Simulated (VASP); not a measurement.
Mg₂Sn (antifluorite) relaxed at rising pressure, in one space group throughout; other phases were not tried. The pressures are those reached. Level of theory: PBE GGA, VASP's PBE PAW potentials (set 64) (plane waves; VASP 6.6.1).

```json
[
 {"P (GPa)": "-0.01", "V (Å³/atom)": "26.327", "k-mesh": "8×8×8"},
 {"P (GPa)": "5.08", "V (Å³/atom)": "23.809", "k-mesh": "8×8×8"},
 {"P (GPa)": "10.04", "V (Å³/atom)": "22.177", "k-mesh": "8×8×8"},
 {"P (GPa)": "20.12", "V (Å³/atom)": "19.992", "k-mesh": "9×9×9"},
 {"P (GPa)": "29.95", "V (Å³/atom)": "18.527", "k-mesh": "9×9×9"}
]
```

A change of mesh leaves a small step in the series.

Q: Fit an equation of state and predict the volume at 44.86 GPa.

A: Least squares on the third-order Birch-Murnaghan form, P = (3B0/2)(y⁷ − y⁵)[1 + (3/4)(B′ − 4)(y² − 1)] with y = (V0/V)^(1/3), gives V0 = 26.308 Å³/atom, B0 = 42 GPa and B′ = 4.1, and so 16.977 Å³/atom. The run gave 16.970 Å³/atom, -0.0 % from the fit.

Pressures at which the relaxation failed are left out.

The compound is Mg2Sn in the antifluorite structure.
